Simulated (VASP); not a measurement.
# Si₃₁C₃₁N: excited state by fixed occupations

Si₃₁C₃₁N, defect, 63 atoms in the cell. PBE, excited states by fixed occupations; PAW potentials Si, C, N (PBE set).

Electron moved: highest filled to lowest empty minority-spin level, shared evenly among levels of one energy; Spin moment (muB): 2.

## Input

INCAR.step1:
```
SYSTEM = Si31C31N
ALGO = Normal ; EDIFF = 1E-6
EDIFFG = -0.01 ; ENCUT = 400
GGA = PE ; IBRION = 2
ISMEAR = 0 ; ISPIN = 2
ISYM = 0 ; LASPH = .TRUE.
LCHARG = .FALSE. ; LMAXMIX = 4
LORBIT = 11 ; LREAL = Auto
LWAVE = .TRUE. ; MAGMOM = 0.0317 0.0317 0.0317 0.0317 0.0317 0.0317 0.0317 0.0317 0.0317 0.0317 0.0317 0.0317 0.0317 0.0317 0.0317 0.0317 0.0317 0.0317 0.0317 0.0317 0.0317 0.0317 0.0317 0.0317 0.0317 0.0317 0.0317 0.0317 0.0317 0.0317 0.0317 0.0317 0.0317 0.0317 0.0317 0.0317 0.0317 0.0317 0.0317 0.0317 0.0317 0.0317 0.0317 0.0317 0.0317 0.0317 0.0317 0.0317 0.0317 0.0317 0.0317 0.0317 0.0317 0.0317 0.0317 0.0317 0.0317 0.0317 0.0317 0.0317 0.0317 0.0317 0.0317
NBANDS = 150 ; NELECT = 254.0
NELM = 200 ; NSW = 80
NUPDOWN = 2 ; PREC = Normal
SIGMA = 0.01
```

INCAR.step2, as INCAR.step1 but for:
```
- ALGO = Normal
- EDIFF = 1E-6
- EDIFFG = -0.01
- IBRION = 2
- ISMEAR = 0
- NBANDS = 150
- NSW = 80
- NUPDOWN = 2
+ ALGO = All
+ EDIFF = 1E-5
+ FERDO = 125*1 1*0 3*0.333333 23*0
+ FERWE = 128*1 24*0
+ ISMEAR = -2
+ ISTART = 1
+ LDIAG = .FALSE.
+ NBANDS = 152
```

INCAR.step3, as INCAR.step2 but for:
```
+ EDIFFG = -0.03
+ IBRION = 2
+ NSW = 40
+ POTIM = 0.2
```

INCAR.step4, as INCAR.step3 but for:
```
- ALGO = All
- EDIFF = 1E-5
- EDIFFG = -0.03
- FERDO = 125*1 1*0 3*0.333333 23*0
- FERWE = 128*1 24*0
- IBRION = 2
- ISMEAR = -2
- ISTART = 1
- LDIAG = .FALSE.
- LWAVE = .TRUE.
- NBANDS = 152
- NSW = 40
- POTIM = 0.2
+ ALGO = Normal
+ EDIFF = 1E-6
+ ISMEAR = 0
+ LWAVE = .FALSE.
+ NBANDS = 150
+ NUPDOWN = 2
```

KPOINTS:
```
k-points
0
Gamma
  1 1 1
```

POSCAR.step1:
```
Si31C31N
1.0
    8.7600000000      0.0000000000      0.0000000000
    0.0000000000      8.7600000000      0.0000000000
    0.0000000000      0.0000000000      8.7600000000
Si C N
31 31 1
Direct
    0.0025773200      0.2502476400      0.2491103800
    0.2486637500     -0.0000640300      0.2497981800
    0.2486854800      0.2501328300     -0.0013138300
    0.0012695300      0.0012130700      0.5012383000
   -0.0005411500      0.2505873500      0.7498492400
    0.2495561500     -0.0003871500      0.7485163100
    0.2483517500      0.2509067500      0.4997816900
    0.0002470600      0.5011435100     -0.0019784600
   -0.0008951300      0.7502001500      0.2504476000
    0.2495695500      0.5011748600      0.2502401800
    0.2486148600      0.7489374800      0.0009194900
    0.0005294900      0.4978321200      0.5015384800
    0.0006826800      0.7515335000      0.7495619900
    0.2496624400      0.4987140900      0.7528960400
    0.2497997100      0.7518122500      0.4992610800
    0.5001870300     -0.0019079400     -0.0004370600
    0.5011230100      0.2485710700      0.2512240000
    0.7503849700     -0.0011917200      0.2494274000
    0.7494759500      0.2499434700     -0.0006120400
    0.4990556100     -0.0003477000      0.4988277500
    0.4985279400      0.2499450000      0.7510078500
    0.7482541400      0.0000040000      0.7492580400
    0.7488845400      0.2509742400      0.4994084800
    0.5017103900      0.4991097700      0.0004412100
    0.4997405400      0.7491392400      0.2506708600
    0.7498230800      0.5006886000      0.2499460100
    0.7487604800      0.7498834800      0.0000593100
    0.5010941400      0.4989654500      0.4999551000
    0.4980343900      0.7507437100      0.7487654300
    0.7479379500      0.4999324000      0.7512622000
    0.7482597600      0.7487579500      0.4991515100
    0.1237106200      0.1254331400      0.1240783500
    0.1241763500      0.3756658700      0.3741375400
    0.3754940400      0.1238911100      0.3736162800
    0.3729047400      0.3771246600      0.1246344100
    0.1252784600      0.1249645600      0.6251826000
    0.1250567200      0.3771783300      0.8738140100
    0.3732220800      0.1238447900      0.8734763600
    0.3758527000      0.3759365000      0.6239026100
    0.1234127400      0.6245949800      0.1265880400
    0.1217813100      0.8756011700      0.3737719700
    0.3761876300      0.6237694900      0.3746741800
    0.3732805000      0.8738844100      0.1265820100
    0.1259367300      0.6245414700      0.6240066500
    0.3728381200      0.6245506200      0.8749647200
    0.3749040500      0.8748929300      0.6237194000
    0.6249243400      0.1249558500      0.1264732400
    0.6271309700      0.3748436200      0.3741252200
    0.8749258200      0.1243063700      0.3741524700
    0.8749330500      0.3738090100      0.1256919000
    0.6248813700      0.1252854000      0.6247911600
    0.6241698000      0.3739178500      0.8747291400
    0.8743735600      0.1252670100      0.8749949400
    0.8734448600      0.3750766200      0.6234670500
    0.6242962600      0.6246639800      0.1226309700
    0.6251044600      0.8751723600      0.3748196100
    0.8745156200      0.6245735100      0.3738852300
    0.8746921200      0.8743691600      0.1251046600
    0.6236254200      0.6252689400      0.6251634900
    0.6248384000      0.8744986200      0.8756305200
    0.8730997700      0.6255256300      0.8752774400
    0.8753234900      0.8754375700      0.6242538300
    0.1247038100      0.8757272400      0.8754916000
```

Commands (each step's output is kept before the next begins):
```
cat potpaw_PBE.64/Si/POTCAR potpaw_PBE.64/C/POTCAR potpaw_PBE.64/N/POTCAR > POTCAR
cp INCAR.step1 INCAR
cp POSCAR.step1 POSCAR
mpirun -np 4 vasp_gam > vasp.out
cp CONTCAR POSCAR
cp INCAR.step2 INCAR
mpirun -np 4 vasp_gam > vasp.out
cp INCAR.step3 INCAR
mpirun -np 4 vasp_gam > vasp.out
cp CONTCAR POSCAR
rm WAVECAR CHG
cp INCAR.step4 INCAR
mpirun -np 4 vasp_gam > vasp.out
```

## Result

- Vertical excitation (eV): 1.08
- Zero-phonon line (eV): 1.01
- Vertical emission (eV): 0.91

Limits: The levels moved can belong to the host crystal rather than to the defect; other total spins weren't compared; the defect repeats every 8.8 Å, so neighbours still act on it; the cell is charged against a uniform background.

VASP 6.6.1 took 1749 s on 4 cores (AMD EPYC 7571), a shared host.
